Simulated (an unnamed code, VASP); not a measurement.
# Cross-check of TiC between VASP and the unnamed code

Wanted: the spread between two codes on one cell, functional and k mesh. The cell is generated by rule, not measured, and may not be a known phase. Of the first pair: The two relaxations start from unlike cells of this crystal (the structure described is the unnamed code's start), so only their ends are compared.

Calculated with the unnamed code; plane waves, with VASP 6.6.1 beside it; PBEsol.

## (1) The starting structure

The structure is hexagonal, space group P6_3/mmc (No. 194). The conventional cell has a = 2.888 Å, b = 2.888 Å, c = 4.620 Å, α = 90.00°, β = 90.00°, γ = 120.00°. Ti has 6 C at 2.03 Å nearest. Nearest to C lie 6 Ti at 2.03 Å. Farther neighbours are not listed.

Structure file:

```cif
data_structure
_symmetry_space_group_name_H-M 'P 1'
_symmetry_Int_Tables_number 1
_cell_length_a 2.8876
_cell_length_b 2.8876
_cell_length_c 4.6202
_cell_angle_alpha 90.000
_cell_angle_beta 90.000
_cell_angle_gamma 120.000
_cell_volume 33.36
loop_
_atom_site_label
_atom_site_type_symbol
_atom_site_fract_x
_atom_site_fract_y
_atom_site_fract_z
_atom_site_occupancy
Ti1 Ti 0.00000 0.00000 0.00000 1
Ti2 Ti 0.00000 0.00000 0.50000 1
C3 C 0.33333 0.66667 0.25000 1
C4 C 0.66667 0.33333 0.75000 1
```

## (2) VASP: relaxation of cell and atoms, PBEsol, pair 1

The relaxed volume is the usual yardstick between codes: in a stiff, nearly cubic crystal its relative difference is about their pressure difference at one cell divided by the bulk modulus.

Lines of VASP's logs that name or quote its potential files are left out.

Input file INCAR:

```
SYSTEM = TiC
PREC = Accurate
ENCUT = 600
EDIFF = 1E-07
NELM = 120
ISMEAR = 0
SIGMA = 0.1
LREAL = .FALSE.
ALGO = Normal
GGA = PS
NBANDS = 22
LASPH = .TRUE.
LORBIT = 11
LWAVE = .FALSE.
LCHARG = .FALSE.
ISIF = 3
IBRION = 2
NSW = 80
EDIFFG = -0.005
GGA_COMPAT = .FALSE.
NELMIN = 4
```

Input file POSCAR:

```
TiC
1.0
    3.0116267360      0.0000031563      0.0000000000
   -1.5058154301      2.6081430306      0.0000000000
    0.0000000000      0.0000000000      5.3459073860
Ti C
2 2
Direct
    0.0000000000      0.0000000000      0.0000000000
    0.0000000000      0.0000000000      0.5000000000
    0.3333333333      0.6666666667      0.2500000000
    0.6666666667      0.3333333333      0.7500000000
```

Input file KPOINTS:

```
Automatic mesh
0
Gamma
9 9 4
0 0 0
```

PAW data sets: Ti_sv and C (PBE family, release 64).

Command:

```sh
$ mpirun -np 1 vasp_std
```

Numbers of over 12 decimals in the logs are rounded to 6 here.

What it wrote:

```text
[banner, memory and clock lines left out]
running    1 mpi-ranks, on    1 nodes
 distrk:  each k-point on    1 cores,    1 groups
 distr:  one band on    1 cores,    1 groups

 POSCAR found type information on POSCAR TiC
 POSCAR found :  2 types and       4 ions
|                                                                             |
|               ----> ADVICE to this user running VASP <----                  |
|                                                                             |
|     You enforced a specific xc type in the INCAR file but a different       |
|     [... a line on the potential file left out ...]
|     I HOPE YOU KNOW WHAT YOU ARE DOING!                                     |
|                                                                             |

 LDA part: xc-table for (Slater+PW92), standard interpolation
 POSCAR, INCAR and KPOINTS ok, starting setup
 FFT: planning ... GRIDC
 FFT: planning ... GRID_SOFT
 FFT: planning ... GRID
 WAVECAR not read
 entering main loop
       N       E                     dE             d eps       ncg     rms          rms(c)
DAV:   1     0.366907484443E+03    0.36691E+03   -0.17413E+04  1584   0.193E+03
DAV:   2    -0.840331694613E+00   -0.36775E+03   -0.35419E+03  1608   0.520E+02
DAV:   3    -0.464126085185E+02   -0.45572E+02   -0.43394E+02  2750   0.153E+02
DAV:   4    -0.486430958532E+02   -0.22305E+01   -0.22222E+01  2016   0.328E+01
DAV:   5    -0.487670161792E+02   -0.12392E+00   -0.12390E+00  2364   0.689E+00    0.249E+01
DAV:   6    -0.392751948162E+02    0.94918E+01   -0.89260E+01  2020   0.773E+01    0.103E+01
DAV:   7    -0.377967715301E+02    0.14784E+01   -0.15793E+01  2068   0.320E+01    0.652E+00
DAV:   8    -0.377320855093E+02    0.64686E-01   -0.65422E-01  1970   0.764E+00    0.254E+00
DAV:   9    -0.377455851393E+02   -0.13500E-01   -0.12355E-01  2240   0.250E+00    0.780E-01
DAV:  10    -0.377513117318E+02   -0.57266E-02   -0.74168E-02  2078   0.291E+00    0.499E-01
DAV:  11    -0.377474700321E+02    0.38417E-02   -0.25414E-02  2030   0.151E+00    0.847E-02
DAV:  12    -0.377474648860E+02    0.51461E-05   -0.90484E-04  2256   0.257E-01    0.338E-02
DAV:  13    -0.377474598861E+02    0.49998E-05   -0.28297E-05  2118   0.543E-02    0.247E-02
DAV:  14    -0.377474554286E+02    0.44576E-05   -0.36612E-05  2010   0.423E-02    0.713E-03
DAV:  15    -0.377474553711E+02    0.57474E-07   -0.12866E-06  1790   0.116E-02    0.420E-03
DAV:  16    -0.377474551915E+02    0.17961E-06   -0.10223E-06  1804   0.732E-03    0.170E-03
DAV:  17    -0.377474552483E+02   -0.56824E-07   -0.79187E-08  1008   0.291E-03
   1 F= -.37747455E+02 E0= -.37745505E+02  d E =-.377475E+02
 curvature:   0.00 expect dE= 0.000E+00 dE for cont linesearch  0.000E+00
 trial: gam= 0.00000 g(F)=  0.236E-43 g(S)=  0.168E-04 ort = 0.000E+00 (trialstep = 0.100E+01)
 search vector abs. value=  0.168E-04
 bond charge predicted
       N       E                     dE             d eps       ncg     rms          rms(c)
DAV:   1    -0.377475047556E+02   -0.49564E-04   -0.20685E-03  1644   0.608E-01    0.548E-02
DAV:   2    -0.377474732796E+02    0.31476E-04   -0.24560E-04  2028   0.167E-01    0.255E-02
DAV:   3    -0.377474618889E+02    0.11391E-04   -0.39243E-05  2282   0.416E-02    0.142E-02
DAV:   4    -0.377474589420E+02    0.29469E-05   -0.17653E-05  2530   0.388E-02    0.639E-03
DAV:   5    -0.377474590678E+02   -0.12583E-06   -0.14512E-06  1818   0.997E-03    0.506E-03
DAV:   6    -0.377474595152E+02   -0.44736E-06   -0.37519E-07  1804   0.514E-03    0.212E-03
DAV:   7    -0.377474596717E+02   -0.15654E-06   -0.14685E-07  1092   0.455E-03    0.327E-04
DAV:   8    -0.377474596812E+02   -0.94747E-08   -0.34283E-08   882   0.163E-03
   2 F= -.37747460E+02 E0= -.37745525E+02  d E =-.443286E-05
 trial-energy change:   -0.000004  1 .order   -0.000004   -0.000017    0.000008
 step:   0.6704(harm=  0.6704)  dis= 0.00000  next Energy=   -37.747461 (dE=-0.563E-05)
 reached required accuracy - stopping structural energy minimisation
```

OUTCAR, selected parts (step 2):

```text
ion  position               nearest neighbor table
   1  0.000  0.000  0.000-   3 2.19   4 2.19   4 2.19   3 2.19   4 2.19   3 2.19   2 2.67   2 2.67

  LATTYP: Found a hexagonal cell.
 ALAT       =     3.0116267360
 C/A-ratio  =     1.7750896292

 Subroutine GETGRP returns: Found 24 space group operations
 (whereof 12 operations were pure point group operations)

The static configuration has the point symmetry D_3d.
 The point group associated with its full space group is D_6h.

 Found     36 irreducible k-points:

   k-points           NKPTS =     36   k-points in BZ     NKDIM =     36   number of bands    NBANDS=     22

   dimension x,y,z NGX =    24 NGY =   24 NGZ =   48
   dimension x,y,z NGXF=    48 NGYF=   48 NGZF=   96

   ENCUT  =  600.0 eV  44.10 Ry    6.64 a.u.   6.01  6.01 10.68*2*pi/ulx,y,z

   NELECT =      32.0000    total number of electrons

 k-points in reciprocal lattice and weights: Automatic mesh
   0.00000000  0.00000000  0.00000000       0.003
   0.11111111 -0.00000000  0.00000000       0.019
   0.22222222 -0.00000000  0.00000000       0.019
   0.33333333  0.00000000  0.00000000       0.019
   0.44444444 -0.00000000  0.00000000       0.019
   0.11111111  0.11111111  0.00000000       0.019
   0.22222222  0.11111111  0.00000000       0.037
   0.33333333  0.11111111  0.00000000       0.037
   0.44444444  0.11111111  0.00000000       0.019
[...]
0.33333333  0.22222222  0.50000000       0.037
   0.33333333  0.33333333  0.50000000       0.006

 average (electrostatic) potential at core
       1 -71.4599       2 -71.4599       3 -44.9371       4 -44.9371

 E-fermi :   8.6433

 k-point     1 :       0.0000    0.0000    0.0000
  band No.  band energies     occupation
    ...
     10      -0.2466      2.00000
     11       3.3151      2.00000
     12       6.5826      2.00000
     13       6.5826      2.00000
     14       7.6522      2.00000
     15       9.9508      0.00000
     16       9.9508      0.00000
     17       9.9606      0.00000
     18       9.9606      0.00000
     19      10.1017      0.00000
    ...

 k-point     2 :       0.1111   -0.0000    0.0000
  band No.  band energies     occupation
    ...
     11       3.6114      2.00000
     12       6.4624      2.00000
     13       6.6583      2.00000
     14       7.6524      2.00000
     15       8.6072      1.38967
     16       9.0330      0.00000
     17       9.3239      0.00000
     18      10.1637      0.00000
     19      10.9179      0.00000
     20      11.3442      0.00000
    ...

 k-point     3 :       0.2222   -0.0000    0.0000
  band No.  band energies     occupation
    ...
     12       6.0992      2.00000
     13       6.7246      2.00000
     14       6.9782      2.00000
     15       7.4221      2.00000
     16       8.2299      2.00000
     17       8.8004      0.02631
     18      10.7424      0.00000
     19      10.8097      0.00000
     20      11.8605      0.00000
     21      12.0638      0.00000
    ...

  Total        0.0118722      0.0118722     -0.0079433      0.0000000      0.0000000      0.0000000
  in kB        0.4531127      0.4531125     -0.3031641      0.0000001      0.0000000      0.0000000
  external PRESSURE =       0.2010204 kB  Pullay stress =       0.0000000 kB

  energy-cutoff  :      600.00
  volume of cell :       41.98
      direct lattice vectors                 reciprocal lattice vectors
     3.010832544  0.000003155 -0.000000000     0.332133847  0.191757992  0.000000000
    -1.505418334  2.607455242 -0.000000000    -0.000000402  0.383515459  0.000000000
     0.000000000 -0.000000000  5.347256282     0.000000000  0.000000000  0.187011796

 POSITION                                       TOTAL-FORCE (eV/Angst)
 -----------------------------------------------------------------------------------
      1.50541      2.60746     -0.00000        -0.000000     -0.000000      0.000000
      1.50541      2.60746      2.67363        -0.000000     -0.000000      0.000000
     -0.00000      1.73830      1.33681        -0.000000     -0.000000     -0.000000
      1.50542      0.86915      4.01044         0.000000      0.000000     -0.000000
 -----------------------------------------------------------------------------------
    total drift:                                0.000000     -0.000000     -0.000000

  FREE ENERGIE OF THE ION-ELECTRON SYSTEM (eV)
  ---------------------------------------------------
  free  energy   TOTEN  =       -37.7474596812 eV

  energy  without entropy=      -37.7435907118  energy(sigma->0) =      -37.74552520

 reached required accuracy - stopping structural energy minimisation

 total charge
# of ion       s       p       d       tot
------------------------------------------
    1        2.222   6.262   1.929  10.413
    2        2.222   6.262   1.929  10.413
    3        0.885   1.473   0.000   2.359
    4        0.885   1.473   0.000   2.359
--------------------------------------------------
tot          6.215  15.470   3.859  25.544

[... 3 further parts left out ...]
```

## (3) the unnamed code: relaxation of cell and atoms, PBEsol, pair 1

The unnamed code runs on its default PAW (the set named soft_2) files.

Its own start cell and the same functional, mesh and smearing now go to the unnamed code, which takes its cutoff from its data sets.

Input file input.yaml:

```yaml
crystal:
  lattice:
    - [2.88761, 0.0, 0.0]
    - [-1.44381, 2.50075, 0.0]
    - [0.0, 0.0, 4.62018]
  atoms:
    - { symbol: Ti, position: [0.0, 0.0, 0.0] }
    - { symbol: Ti, position: [0.0, 0.0, 0.5] }
    - { symbol: C, position: [0.333333, 0.666667, 0.25] }
    - { symbol: C, position: [0.666667, 0.333333, 0.75] }
kpoints:
  mp_grid: { grid: [9, 9, 4] }
hamiltonian:
  xc: pbesol
scf:
  occupations: { method: gaussian, width: 0.1 }
output:
  forces: true
  stress: true
  eigenvalues: true
relax:
  adjacent_minimum: "off"
  f_tol: 0.05
  max_steps: 80
  cell: { stress_tol: 0.5 }
```

Command:

```sh
$ dft run input.yaml --threads 4 --pin off --max-ram 7168MiB --backend cpu --events-out ev --progress --plain --runs-dir out
```

What it wrote:

```text
Warning: the atoms were moved onto the symmetric positions of the space group found under crystal.symmetry.tolerance 1.0e-5 (fractional; no operation is sought that the atoms, as they stand in a round, miss by more than twice it, and no atom is moved by as much as it), and the run uses the moved positions. Before a round's move an operation carried an atom to 2.89e-6 Å from where it should land, the largest such dist [...]
The last accepted step is kept in <dir> (removed where the run ends without a failure and the disk answers)
Engine: dft, aarch64-unknown-linux-gnu
Pseudopotentials: kind: paw
Pseudopotential: Ti, paw, valence charge 12, recommended cutoff 420 eV (normal), Ti.paw
Pseudopotential: C, paw, valence charge 4, recommended cutoff 420 eV (normal), C.paw
Functional definition: PBEsol
  exchange = pbesol_x
  correlation = pbesol_c
Crystal: 4 atoms, lattice volume = 33.363 Å³
Basis set: ecut = 420 eV, 639 PW (Γ), exchange–correlation on 40×40×64 points (8 copies of the dense FFT grid, shifted against one another)
Bands: 20, of which v1, the nominal top of the filled ones, is band 16 counted from 1 (15 counted from 0)
Symmetry: 24 space group operations
Space group: P63/mmc (ITA 194), of the structure as read, at distance tolerance 3.2e-5 Å
k-points: 36 of 324
Non-local potential: Ti, projectors of the file, l = 0: 3, l = 1: 2, l = 2: 3, l = 3: 1
Non-local potential: C, projectors of the file, l = 0: 2, l = 1: 2, l = 2: 1
PAW form: soft (Blöchl's): semilocal exchange-correlation on the pseudo side does not see the compensation charge
PAW frozen core: Ti, regenerated for the run's functional, and the local potential with it (the file was generated under x = pbe(κ = 0.804, μ = 0.219515), c = pbe(β = 0.066725))
PAW frozen core: C, regenerated for the run's functional, and the local potential with it (the file was generated under x = pbe(κ = 0.804, μ = 0.219515), c = pbe(β = 0.066725))
PAW one-centre angular grid: Ti, 590 points (default); XC on 64 Gauss nodes
PAW one-centre angular grid: C, 110 points (default); XC on 64 Gauss nodes
Initial density: superposition of atomic densities (neutral atoms: chi_scale 0, normalization atom), corrected by the library's trained network
[...]
SCF iter   5: F=—  HF=-5442.968857 eV  |F-HF|=—  |Δ(HF+E_count)|=   5.24e-8  Δρ=4.34e-6  dr2=5.54e-9  ethr=7.33e-10  ⟨swp⟩=2.9  Hψ=1294  notcnv=0
SCF iter   6: F=-5442.968857 eV  HF=-5442.968857 eV  |F-HF|=5.28e-11  |Δ(HF+E_count)|=  1.64e-11  Δρ=6.79e-7  dr2=1.60e-10  ethr=1.25e-11  ⟨swp⟩=3.8  Hψ=2093  notcnv=0
SCF 7 converged in 6 iterations: F = -5442.968857 eV  dr2 = 1.60e-10
relax step   7: F+E_penalty+E_count = -5442.96885706 eV  Δ(F+E_penalty+E_count) = -6.969e-2 eV  max|allowed force component| = 1.480e-16 eV/Å  Δτ_max = 0.0000 Å  P = +2.055 GPa  Ω = 41.654 Å³  stress off target by 3.95e0 GPa  SCF on the basis re-selected at this cell (its energy is not comparable with the rows above)  (6 SCF iters)
[...]
relax step   8: F+E_penalty+E_count = -5442.97158041 eV  Δ(F+E_penalty+E_count) = -2.723e-3 eV  max|allowed force component| = 3.701e-16 eV/Å  Δτ_max = 0.0000 Å  P = +0.176 GPa  Ω = 41.942 Å³  energy of the carried Pulay correction = -4.525e-4 eV  (6 SCF iters, dr2 threshold 4.00e-7 eV, accepted)
[...]
relax step   9: F+E_penalty+E_count = -5442.97203681 eV  Δ(F+E_penalty+E_count) = -4.564e-4 eV  max|allowed force component| = 1.850e-16 eV/Å  Δτ_max = 0.0000 Å  P = +0.173 GPa  Ω = 41.942 Å³  stress off target by 3.85e-1 GPa  SCF on the basis re-selected at this cell (its energy is not comparable with the rows above)  (7 SCF iters)
basis re-selected at this cell: Δ(F+E_penalty+E_count) = -4.564e-4 eV, ΔP = -0.003 GPa vs the last step (what re-selecting the basis moved, of the pressure what is left beyond the Pulay correction that the steps carried, after the strain that the cell walked since its last selection, with what the two solves' SCF thresholds leave and, on support functions, any second-order correction that the steps lacked; it is no m [...]
SCF converged after 7 iterations
Free energy (F): -5442.972037 eV
Harris-Foulkes:  -5442.972037 eV  (|F-HF|=2.73e-12)
Internal energy: -5442.968173 eV  (E = F + TS)
E sigma→0 (E₀):  -5442.970105 eV
Entropy (-TS):   -0.003864 eV (-0.966 meV/atom)
Fermi energy:    13.779264 eV
--- Per-component energies (eV) ---
  E_band       = -238.344754
  E_kinetic    = 722.681085
  E_local      = -1629.342963  (includes V_loc(G=0)·N_el)
  E_nonlocal   = 67.005497
  E_hartree    = 658.429941
  E_xc         = -291.738311
  E_vxc        = -365.630580  (∫ρ·V_xc dr)
  E_paw        = -2232.530780  (= ΣΔE_a)
  E_vpaw       = -349.917899  (= ΣTr[D̂ρ^β])
  E_aug_tail   = 0.000223  (compensation charges beyond the density's cutoff)
  E_ewald      = -2737.793835
  E_core_change = 0.320970  (= ΣΔE_core)
  E_smearing   = -0.003864  (= −TS)
  E_closure    = -0.000000  (closes the sum)
  Σ components = -5442.972037   (vs F -5442.972037, Δ=0.00e0)
--- Forces (eV/Å), atoms counted from 1 ---
  atom   1  Ti     0.00000000     0.00000000    -0.00000000
  atom   2  Ti     0.00000000     0.00000000     0.00000000
  atom   3  C     -0.00000000    -0.00000000     0.00000000
  atom   4  C      0.00000000     0.00000000     0.00000000
  max |Σ_I F_I| component: 1.48e-16 eV/Å
--- Stress (GPa, compression-positive) ---
        0.067453       0.000000       0.000000
        0.000000       0.067453       0.000000
        0.000000       0.000000       0.384790
  P = ⅓ Tr σ = 0.1732 GPa (1.732 kbar)
--- Band table (eV; the first three rows and the last of 36) ---
  k-point 0: bands = [... 12 lower, 11.7100, 12.7839, 15.1011, 15.1011, 15.1026, 15.1026, 15.2396, 16.0605]
  k-point 1: bands = [... 12 lower, 11.9860, 12.3659, 14.0037, 14.0037, 15.3062, 15.3062, 15.4600, 16.3471]
  k-point 2: bands = [... 12 lower, 12.7844, 12.7844, 12.7844, 12.7844, 15.8327, 15.8327, 15.8327, 15.8327]
  k-point 35: bands = [... 12 lower, 11.4122, 11.4122, 11.6908, 11.6908, 15.2938, 15.2938, 16.9747, 16.9747]
--- Relaxed structure (7 steps of the walk, 7 accepted, 2 SCFs on fresh bases) ---
  F+E_penalty+E_count = -5442.97203681 eV   max|allowed force component| = 1.850e-16 eV/Å   (the final SCF, on the basis selected at the relaxed cell)
  cell:  # Å, volume = 41.9417 Å³
    - [3.010631, 3.009732133207926e-6, 0.0]
    - [-1.505318, 2.607282, 0.0]
    - [0.0, 0.0, 5.343187]
  atoms:
    - { symbol: Ti, position: [0, 0, 0] }
    - { symbol: Ti, position: [0, 0, 0.500000] }
    - { symbol: C, position: [0.333333, 0.666667, 0.250000] }
    - { symbol: C, position: [0.666667, 0.333333, 0.750000] }
```

The job ended after 4.3 s (4 threads of Arm Neoverse V2, shared host; peak memory 0.34 GiB).

The column dr2 measures how far the density is from self-consistency, as an energy; F and HF (Harris–Foulkes) agree once it is small.

## (4) Comparison

Known differences besides the potentials themselves: the cutoff is 420 eV in the unnamed code and 600 eV in VASP; the unnamed code makes its cores anew for this functional, VASP keeps those of its PBE data sets; the unnamed code adds a Pulay correction to the stress that steers its cell, VASP none. Total energies have different zeros and are not compared.

Both answers:

| quantity | unnamed code | VASP | difference |
| --- | --- | --- | --- |
| volume (Å³) | 41.94 | 41.98 | -0.09 % |
| edge a after relaxation, in the typed setting (Å) | 3.011 | 3.011 | -0.01 % |
| edge c after relaxation, in the typed setting (Å) | 5.343 | 5.347 | -0.08 % |

(Continued in part 2 of 2.)

[Lines on the potential files, build, host, timing and source positions are cut from VASP's logs without a mark.]

[Logs are printed without paths, hosts, clocks, repeated set-up lines and the standing remarks that a program may print on its own settings, such as how far it seeks lower states.]

[Hosts, paths, dates, database ids (printed as entryN), source tags and the programs' standing remarks are cut or masked in the printed files.]

[VASP runs that did not converge can be left out without a line of their own.]
